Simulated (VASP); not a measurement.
Computed with PBEsol GGA, VASP's PBE PAW potentials (set 64) (plane waves; VASP). Each cell was relaxed at this level, without spin-orbit coupling.

Which of these comes out without a gap?
A) BPO4, I-4 (82)
B) HfB2, P6/mmm (191)
C) PbO, P4/nmm (129)
D) MoTe2, P6_3/mmc (194)

B, HfB2, P6/mmm (191). The others have gaps of 1.19 eV (PbO, P4/nmm (129)), 0.72 eV (MoTe2, P6_3/mmc (194)), 7.30 eV (BPO4, I-4 (82)).
